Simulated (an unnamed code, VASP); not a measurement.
# Cross-check of MoH3 between VASP and the unnamed code

Wanted: the spread between two codes on one cell, functional and k mesh. The cell is generated by rule, not measured, and may not be a known phase. The cell is taken from a series of VASP runs on this material, whose earlier steps may have relaxed, scaled or displaced it; both programs get it as it stands. Other levels of theory on this material are compared in a session of their own.

Method: plane waves, with VASP 6.6.1 beside it; band structure at PBEsol with D4, in the unnamed code.

## (1) The structure

The structure is trigonal, space group P-3m1 (No. 164). The conventional cell has a = 2.862 Å, b = 2.862 Å, c = 3.710 Å, α = 90.00°, β = 90.00°, γ = 120.00°. Nearest to H lie 3 Mo at 1.88 Å and 3 H at 1.91 Å. Nearest to H lie 2 Mo at 1.85 Å. Mo has 8 H at 1.85 to 1.88 Å nearest. Farther neighbours are not listed.

## (2) VASP: band structure, PBEsol with D4

A single point gives forces, pressure and levels at one fixed geometry, so differences don't come from the geometry; what else differs is listed under the comparison.

Lines of VASP's logs that name or quote its potential files are left out.

INCAR

```
SYSTEM = MoH3
PREC = Accurate
ENCUT = 400
EDIFF = 1E-06
NELM = 100
ISMEAR = -1
SIGMA = 0.05
LREAL = .FALSE.
ALGO = Normal
GGA = PS
IVDW = 13
NBANDS = 22
LORBIT = 11
LWAVE = .FALSE.
LCHARG = .FALSE.
KPAR = 2
```

POSCAR

```
MoH3
1.0
    2.8621239200      0.0000000000      0.0000000000
   -1.4310619600      2.4786720200      0.0000000000
    0.0000000000      0.0000000000      3.7098407600
H Mo
3 1
Direct
    0.6666666670      0.3333333330      0.7395380010
    0.3333333330      0.6666666670      0.2604619990
    0.0000000000      0.0000000000      0.0000000000
    0.0000000000      0.0000000000      0.5000000000
```

KPOINTS

```
Automatic mesh
0
Gamma
11 11 7
0 0 0
```

KPOINTS_OPT

```
Line mode
16
Line-mode
Reciprocal
  0.00000000   0.00000000   0.00000000 GAMMA
  0.50000000   0.00000000   0.00000000 M

  0.50000000   0.00000000   0.00000000 M
  0.33333333   0.33333333   0.00000000 K

  0.33333333   0.33333333   0.00000000 K
  0.00000000   0.00000000   0.00000000 GAMMA

  0.00000000   0.00000000   0.00000000 GAMMA
  0.00000000   0.00000000   0.50000000 A

  0.00000000   0.00000000   0.50000000 A
  0.50000000   0.00000000   0.50000000 L

  0.50000000   0.00000000   0.50000000 L
  0.33333333   0.33333333   0.50000000 H

  0.33333333   0.33333333   0.50000000 H
  0.00000000   0.00000000   0.50000000 A

  0.50000000   0.00000000   0.50000000 L
  0.50000000   0.00000000   0.00000000 M

  0.33333333   0.33333333   0.00000000 K
  0.33333333   0.33333333   0.50000000 H
```

PAW data sets: H and Mo_sv (PBE family, release 64).

Run with:

```
$ mpirun -np 2 vasp_std
```

Numbers of over 12 decimals in the logs are rounded to 6 here.

The program printed:

```text
[banner, memory and clock lines left out]
running    2 mpi-ranks, on    1 nodes
 distrk:  each k-point on    1 cores,    2 groups
 distr:  one band on    1 cores,    1 groups

 POSCAR found type information on POSCAR H Mo
 POSCAR found :  2 types and       4 ions
|                                                                             |
|               ----> ADVICE to this user running VASP <----                  |
|                                                                             |
|     You enforced a specific xc type in the INCAR file but a different       |
|     [... a line on the potential file left out ...]
|     I HOPE YOU KNOW WHAT YOU ARE DOING!                                     |
|                                                                             |

 LDA part: xc-table for (Slater+PW92), standard interpolation
 POSCAR, INCAR and KPOINTS ok, starting setup
 FFT: planning ... GRIDC
 FFT: planning ... GRID_SOFT
 FFT: planning ... GRID
 WAVECAR not read
 entering main loop
       N       E                     dE             d eps       ncg     rms          rms(c)
DAV:   1     0.115109240324E+03    0.11511E+03   -0.75542E+03  4254   0.589E+02
DAV:   2    -0.205494458190E+02   -0.13566E+03   -0.13083E+03  4748   0.233E+02
DAV:   3    -0.227860663672E+02   -0.22366E+01   -0.22267E+01  4994   0.297E+01
DAV:   4    -0.227926526732E+02   -0.65863E-02   -0.65862E-02  4442   0.173E+00
DAV:   5    -0.227927014005E+02   -0.48727E-04   -0.48727E-04  5048   0.120E-01    0.244E+01
DAV:   6    -0.212938267201E+02    0.14989E+01   -0.13870E+00  4634   0.113E+01    0.533E+00
DAV:   7    -0.212038182534E+02    0.90008E-01   -0.13136E-01  4790   0.220E+00    0.155E+00
DAV:   8    -0.211832318765E+02    0.20586E-01   -0.17895E-02  4640   0.107E+00    0.199E-01
DAV:   9    -0.211832031853E+02    0.28691E-04   -0.11065E-03  4652   0.218E-01    0.103E-01
DAV:  10    -0.211832302778E+02   -0.27093E-04   -0.99562E-05  4796   0.707E-02    0.305E-02
DAV:  11    -0.211832296725E+02    0.60536E-06   -0.42476E-06  4664   0.120E-02
   1 F= -.21737099E+02 E0= -.21733081E+02  d E =-.803580E-02
 Start KPOINTS_OPT (optional k-point list driver)
k-point batch [1-94\144]
       N       E                     dE             ncg
DAV:   1    -0.105149960676E+05   -0.50850E+05     4200
DAV:   2    -0.229657090925E+05   -0.12451E+05     4790
DAV:   3    -0.231580649438E+05   -0.19236E+03     5002
DAV:   4    -0.231586787563E+05   -0.61381E+00     4490
DAV:   5    -0.231586836703E+05   -0.49140E-02     4954
DAV:   6    -0.231586837404E+05   -0.70109E-04     4436
DAV:   7    -0.231586837415E+05   -0.11332E-05     3670
DAV:   8    -0.231586837417E+05   -0.12714E-06     2830
k-point batch [95-144\144]
       N       E                     dE             ncg
DAV:   1     0.141744105475E+05   -0.36645E+05     2264
DAV:   2     0.763559419018E+04   -0.65388E+04     2536
DAV:   3     0.753203534062E+04   -0.10356E+03     2668
DAV:   4     0.753169600446E+04   -0.33934E+00     2356
DAV:   5     0.753169327111E+04   -0.27334E-02     2680
DAV:   6     0.753169323278E+04   -0.38327E-04     2296
DAV:   7     0.753169323218E+04   -0.59356E-06     1930
```

From OUTCAR (step 2):

```text
ion  position               nearest neighbor table
   1  0.667  0.333  0.740-   4 1.88   4 1.88   4 1.88
   2  0.333  0.667  0.260-   4 1.88   4 1.88   4 1.88
   3  0.000  0.000  0.000-   4 1.85   4 1.85
   4  0.000  0.000  0.500-   3 1.85   3 1.85   1 1.88   2 1.88   2 1.88   1 1.88   1 1.88   2 1.88

  LATTYP: Found a hexagonal cell.
 ALAT       =     2.8621239200
 C/A-ratio  =     1.2961845342

 Subroutine GETGRP returns: Found 12 space group operations
 (whereof 12 operations were pure point group operations)

The static configuration has the point symmetry D_3d.

 Found     94 irreducible k-points:

   k-points           NKPTS =     94   k-points in BZ     NKDIM =     94   number of bands    NBANDS=     22

   dimension x,y,z NGX =    20 NGY =   20 NGZ =   24
   dimension x,y,z NGXF=    40 NGYF=   40 NGZF=   48

   ENCUT  =  400.0 eV  29.40 Ry    5.42 a.u.   4.67  4.67  6.05*2*pi/ulx,y,z

   NELECT =      17.0000    total number of electrons

 k-points in reciprocal lattice and weights: Automatic mesh
   0.00000000  0.00000000  0.00000000       0.001
   0.09090909  0.00000000  0.00000000       0.007
   0.18181818  0.00000000  0.00000000       0.007
   0.27272727  0.00000000  0.00000000       0.007
   0.36363636  0.00000000  0.00000000       0.007
   0.45454545  0.00000000  0.00000000       0.007
   0.09090909  0.09090909  0.00000000       0.007
   0.18181818  0.09090909  0.00000000       0.014
   0.27272727  0.09090909  0.00000000       0.014
[...]
0.27272727  0.27272727  0.42857143       0.014
   0.36363636  0.27272727  0.42857143       0.014

 average (electrostatic) potential at core
       1 -29.3284       2 -29.3284       3 -28.7107       4 -74.0267

 E-fermi :   7.5158

 k-point     1 :       0.0000    0.0000    0.0000
  band No.  band energies     occupation
    ...
      5      -3.0619      2.00000
      6       1.7217      2.00000
      7       5.6642      2.00000
      8       6.3411      2.00000
      9       6.3411      2.00000
     10       9.1257      0.00000
     11       9.1257      0.00000
     12      17.0320      0.00000
     13      17.5822      0.00000
     14      19.5772      0.00000
    ...

 k-point     2 :       0.0909    0.0000    0.0000
  band No.  band energies     occupation
    ...
      5      -2.8304      2.00000
      6       1.8878      2.00000
      7       4.5741      2.00000
      8       6.5922      2.00000
      9       6.7857      2.00000
     10       9.0507      0.00000
     11       9.6250      0.00000
     12      16.7819      0.00000
     13      18.0957      0.00000
     14      18.8645      0.00000
    ...

 k-point     3 :       0.1818    0.0000    0.0000
  band No.  band energies     occupation
    ...
      5      -2.1875      2.00000
      6       2.2742      2.00000
      7       3.3281      2.00000
      8       6.4591      2.00000
      9       7.3098      1.96804
     10       8.8644      0.00000
     11      10.9705      0.00000
     12      15.8126      0.00000
     13      17.9851      0.00000
     14      19.0161      0.00000
    ...

  DFT-D4 for vdW energy calculation

  Edisp (eV):   -0.55387

  Total      -0.00344    -0.00344    -0.01729     0.00000    -0.00000     0.00000
  in kB      -0.20947    -0.20947    -1.05245     0.00000    -0.00000     0.00000
  external pressure =       -0.49 kB  Pullay stress =        0.00 kB

  energy-cutoff  :      400.00
  volume of cell :       26.32
      direct lattice vectors                 reciprocal lattice vectors
     2.862123920  0.000000000  0.000000000     0.349390882  0.201720920  0.000000000
    -1.431061960  2.478672020  0.000000000     0.000000000  0.403441840  0.000000000
     0.000000000  0.000000000  3.709840760     0.000000000  0.000000000  0.269553349

 POSITION                                       TOTAL-FORCE (eV/Angst)
 -----------------------------------------------------------------------------------
      1.43106      0.82622      2.74357         0.000000      0.000000     -0.000383
     -0.00000      1.65245      0.96627        -0.000000      0.000000      0.000383
      0.00000      0.00000      0.00000         0.000000      0.000000      0.000000
      0.00000      0.00000      1.85492         0.000000      0.000000      0.000000
 -----------------------------------------------------------------------------------
    total drift:                               -0.000000     -0.000000      0.000000

  FREE ENERGIE OF THE ION-ELECTRON SYSTEM (eV)
  ---------------------------------------------------
  free  energy   TOTEN  =       -21.7370990167 eV

  energy  without entropy=      -21.7290632196  energy(sigma->0) =      -21.73308112

 total charge
# of ion       s       p       d       tot
------------------------------------------
    1        0.546   0.025   0.000   0.571
    2        0.546   0.025   0.000   0.571
    3        0.534   0.014   0.000   0.548
    4        2.321   6.243   3.995  12.558
--------------------------------------------------
tot          3.948   6.305   3.995  14.248

[... 3 further parts left out ...]
```

The run ends at a pressure of -0.05 GPa, with forces up to 3.8e-4 eV/Å.

## (3) the unnamed code: band structure, PBEsol with D4

The unnamed code runs on its default PAW (the set named soft_2) files.

The same cell, functional, mesh and smearing now go to the unnamed code, which takes its cutoff from its data sets.

input.yaml

```yaml
crystal:
  lattice:
    - [2.86212392, 0.0, 0.0]
    - [-1.43106196, 2.47867202, 0.0]
    - [0.0, 0.0, 3.70984076]
  atoms:
    - { symbol: H, position: [0.666666667, 0.333333333, 0.739538001] }
    - { symbol: H, position: [0.333333333, 0.666666667, 0.260461999] }
    - { symbol: H, position: [0.0, 0.0, 0.0] }
    - { symbol: Mo, position: [0.0, 0.0, 0.5] }
hamiltonian:
  xc: pbesol
  pseudopotentials: { kind: paw }
  dispersion: d4
kpoints:
  mp_grid: { grid: [11, 11, 7] }
  band_path:
    path:
      - [0.0, 0.0, 0.0]
      - [0.13333, 0.0, 0.0]
      - [0.3, 0.0, 0.0]
      - [0.46667, 0.0, 0.0]
      - [0.46667, 0.06667, 0.0]
      - [0.41111, 0.17778, 0.0]
      - [0.35556, 0.28889, 0.0]
      - [0.28889, 0.28889, 0.0]
      - [0.17778, 0.17778, 0.0]
      - [0.06667, 0.06667, 0.0]
      - [0.0, 0.0, 0.03333]
      - [0.0, 0.0, 0.2]
      - [0.0, 0.0, 0.36667]
      - [0.0, 0.0, 0.5]
      - [0.16667, 0.0, 0.5]
      - [0.3, 0.0, 0.5]
      - [0.46667, 0.0, 0.5]
      - [0.46667, 0.06667, 0.5]
      - [0.41111, 0.17778, 0.5]
      - [0.35556, 0.28889, 0.5]
      - [0.28889, 0.28889, 0.5]
      - [0.17778, 0.17778, 0.5]
      - [0.06667, 0.06667, 0.5]
      - [0.5, 0.0, 0.46667]
      - [0.5, 0.0, 0.3]
      - [0.5, 0.0, 0.13333]
      - [0.33333, 0.33333, 0.0]
      - [0.33333, 0.33333, 0.16667]
      - [0.33333, 0.33333, 0.33333]
      - [0.33333, 0.33333, 0.5]
    npoints: 1
scf:
  occupations: { method: fermi_dirac, width: 0.05 }
  n_extra_bands: 8
output:
  forces: true
  stress: true
  eigenvalues: true
```

Run with:

```
$ dft run input.yaml --threads 2 --pin off --max-ram 4608MiB --backend cpu --events-out ev --progress --plain --runs-dir out
```

The program printed:

```text
scf.n_extra_bands = 8 over 9 filled bands (N_el = 17.0): the run solves 17 bands
Engine: dft, aarch64-unknown-linux-gnu
Pseudopotentials: kind: paw
Pseudopotential: H, paw, valence charge 1, recommended cutoff 420 eV (normal), H.paw
Pseudopotential: Mo, paw, valence charge 14, recommended cutoff 420 eV (normal), Mo.paw
Functional definition: PBEsol
  exchange = pbesol_x
  correlation = pbesol_c
Crystal: 4 atoms, lattice volume = 26.319 Å³
Basis set: ecut = 420 eV, 529 PW (Γ), exchange–correlation on 40×40×50 points (8 copies of the dense FFT grid, shifted against one another)
Bands: 17, of which v1, the nominal top of the filled ones, is band 9 counted from 1 (8 counted from 0)
Symmetry: 12 space group operations
Space group: P-3m1 (ITA 164), of the structure as read, at distance tolerance 3.0e-5 Å
k-points: 94 of 847
Non-local potential: H, projectors of the file, l = 0: 2, l = 1: 1
Non-local potential: Mo, projectors of the file, l = 0: 3, l = 1: 2, l = 2: 2, l = 3: 1
PAW form: soft (Blöchl's): semilocal exchange-correlation on the pseudo side does not see the compensation charge
PAW frozen core: Mo, regenerated for the run's functional, and the local potential with it (the file was generated under x = pbe(κ = 0.804, μ = 0.219515), c = pbe(β = 0.066725))
PAW one-centre angular grid: H, 110 points (default); XC on 64 Gauss nodes
PAW one-centre angular grid: Mo, 590 points (default); XC on 64 Gauss nodes
Initial density: superposition of atomic densities (neutral atoms: chi_scale 0, normalization atom), corrected by the library's trained network
Initial wavefunctions: pseudopotential atomic-orbital guess
Functional: x = pbesol(κ = 0.804, μ = 0.123457), c = pbesol(β = 0.046)
SCF iter   1: F=—  HF=-4944.508724 eV  |F-HF|=—  |Δ(HF+E_count)|=         —  Δρ=1.41e-2  dr2=3.20e-2  ethr=1.77e-3  ⟨swp⟩=5.2  Hψ=8630  notcnv=0  defer=12
preconditioner: auto → none  [metal: Δε(μ)=0.078 eV  Ē_g=13.547 eV  σ=0.050 eV  W_gap=0.36  n_scr=8 (ndim 8)  ℏωp=21.7 eV  f_vac=0.000  D(μ)=0.90/eV (n_scr^D=2)  sad-step TF]
SCF iter   2: F=—  HF=-4944.501342 eV  |F-HF|=—  |Δ(HF+E_count)|=   7.38e-3  Δρ=7.87e-3  dr2=1.12e-2  ethr=1.88e-4  ⟨swp⟩=1.5  Hψ=2406  notcnv=0  defer=138
SCF iter   3: F=—  HF=-4944.497666 eV  |F-HF|=—  |Δ(HF+E_count)|=   3.68e-3  Δρ=4.39e-4  dr2=4.35e-5  ethr=6.57e-5  ⟨swp⟩=2.9  Hψ=2549  notcnv=0  defer=138
SCF iter   4: F=—  HF=-4944.497650 eV  |F-HF|=—  |Δ(HF+E_count)|=   1.62e-5  Δρ=7.07e-5  dr2=6.22e-7  ethr=2.56e-7  ⟨swp⟩=2.3  Hψ=2140  notcnv=0  defer=138
iter 5 did not close the SCF: its close was put off for the readings that it lacked (scf_convergence_deferred on its scf_iter line)
SCF iter   5: F=-4944.497650 eV  HF=-4944.497650 eV  |F-HF|=8.79e-10  |Δ(HF+E_count)|=   5.12e-8  Δρ=6.24e-6  dr2=4.40e-9  ethr=3.66e-9  ⟨swp⟩=2.1  Hψ=2083  notcnv=0  defer=138
SCF iter   6: F=-4944.497650 eV  HF=-4944.497650 eV  |F-HF|=2.82e-11  |Δ(HF+E_count)|=  4.97e-10  Δρ=8.99e-7  dr2=6.63e-11  ethr=2.59e-11  ⟨swp⟩=6.0  Hψ=6106  notcnv=0
SCF 1 converged in 6 iterations: F = -4944.497650 eV  dr2 = 6.63e-11
  greatest PAW one-centre occupation: 0.999 electrons in one spin orbital (limit 2), on the Mo atom at site 3 (counted from 0), in its partial waves of l = 0
NSCF: frozen V_eff on 30 k-points
SCF converged after 6 iterations
Free energy (F): -4944.497650 eV
Harris-Foulkes:  -4944.497650 eV  (|F-HF|=2.82e-11)
Internal energy: -4944.489639 eV  (E = F + TS)
E sigma→0 (E₀):  -4944.493644 eV
Entropy (-TS):   -0.008011 eV (-2.003 meV/atom)
Fermi energy:    12.846711 eV
--- Per-component energies (eV) ---
  E_band       = -152.878427
  E_kinetic    = 483.512263
  E_local      = -1191.067443  (includes V_loc(G=0)·N_el)
  E_nonlocal   = 148.283398
  E_hartree    = 408.710145
  E_xc         = -209.846037
  E_vxc        = -264.311560  (∫ρ·V_xc dr)
  E_paw        = -3145.117132  (= ΣΔE_a)
  E_vpaw       = -146.711917  (= ΣTr[D̂ρ^β])
  E_aug_tail   = -0.003343  (compensation charges beyond the density's cutoff)
  E_ewald      = -1438.616573
  E_disp       = -0.554215  (pairwise vdW)
  E_core_change = 0.209299  (= ΣΔE_core)
  E_smearing   = -0.008011  (= −TS)
  E_closure    = 0.000000  (closes the sum)
  Σ components = -4944.497650   (vs F -4944.497650, Δ=0.00e0)
--- Forces (eV/Å), atoms counted from 1 ---
  atom   1  H      0.00000000     0.00000000    -0.00895070
  atom   2  H      0.00000000    -0.00000000     0.00895070
  atom   3  H      0.00000000    -0.00000000     0.00000000
  atom   4  Mo     0.00000000     0.00000000     0.00000000
  max |Σ_I F_I| component: 1.73e-18 eV/Å
--- Stress (GPa, compression-positive) ---
        1.148347       0.000000       0.000000
        0.000000       1.148347       0.000000
        0.000000       0.000000       1.133728
  P = ⅓ Tr σ = 1.1435 GPa (11.435 kbar)
--- Band table (eV; the first three rows and the last of 94) ---
  k-point 0: bands = [... 5 lower, 7.0576, 10.9959, 11.6684, 11.6684, 14.4536, 14.4536, 22.3466, 22.8827, ... 4 higher]
  k-point 1: bands = [... 5 lower, 6.9425, 11.0223, 11.6811, 11.6811, 14.3825, 14.3825, 20.4886, 23.4277, ... 4 higher]
  k-point 2: bands = [... 5 lower, 6.4641, 11.3279, 11.7095, 11.7095, 14.2287, 14.2287, 18.0238, 23.6361, ... 4 higher]
  k-point 93: bands = [... 5 lower, 7.4259, 10.4418, 10.5018, 11.5023, 14.1422, 18.2153, 19.3719, 21.0895, ... 4 higher]
```

Wall time 2.4 s (2 threads of Arm Neoverse V1, shared host); peak memory 0.3 GiB.

## (4) Differences

Known differences besides the potentials themselves: the cutoff is 420 eV in the unnamed code and 400 eV in VASP; the unnamed code makes its cores anew for this functional, VASP keeps those of its PBE data sets; VASP leaves aspherical gradient terms in its spheres out (LASPH is not set), the unnamed code keeps them. Total energies have different zeros and are not compared.

Both answers:

```
                                        quantity  unnamed  VASP  difference
                                  pressure (GPa)    1.14  -0.05       +1.19
pressure without the unnamed code's Pulay correction (GPa)    0.92  -0.05       +0.97
```

At this near-relaxed geometry the largest component of a force difference is 9 meV/Å. Levels from 3 eV below to 2 eV above the Fermi level differ by 3 meV r.m.s. and 8 meV at most; each VASP level is matched to the nearest of the unnamed code, which flatters the figure a little. The unnamed code's pressure holds a Pulay correction of 0.22 GPa; VASP's holds none.

## (5) Other set-ups

Further runs change the set-up of one program: the unnamed code's method, potentials or start, or VASP's data sets, cutoff or form of LDA. The table gives the unnamed code less VASP for each quantity, since a change that brings one quantity closer may part another.

```
                                        run  r.m.s. force difference (meV/Å)  pressure (GPa)  pressure without the unnamed code's Pulay correction (GPa)
                                   as above                              3.5             1.2                                              0.97
                       cores kept as stored                              3.2             1.2                                              0.99
  unnamed's larger PAW set (cutoff 1000 eV)                              3.8             1.2
norm-conserving potentials (cutoff 1088 eV)                              3.7             1.3
```

Wall times of the further runs, in the table's order: the unnamed code 2.4 s, the unnamed code 6.9 s and the unnamed code 6.2 s, on 2 threads of Arm Neoverse V1, shared host.

## (6) What came out

- difference in pressure (band structure, PBEsol with D4): 1.2 GPa

**Reading.** The difference in pressure is 1.2 GPa (band structure, PBEsol with D4), beyond the 1 GPa picked in this series as the mark of a large difference. For band structure, PBEsol with D4, no further run moves any of the tabulated differences by more than a quarter of its size. 12 further runs of this series are not shown here. How closely two codes agree says nothing of how well the functional describes the real material.

[Lines on the potential files, build, host, timing and source positions are cut from VASP's logs without a mark.]

[Logs are printed without paths, hosts, clocks, repeated set-up lines and the standing remarks that a program may print on its own settings, such as how far it seeks lower states.]

[Hosts, paths, dates, database ids (printed as entryN), source tags and the programs' standing remarks are cut or masked in the printed files.]
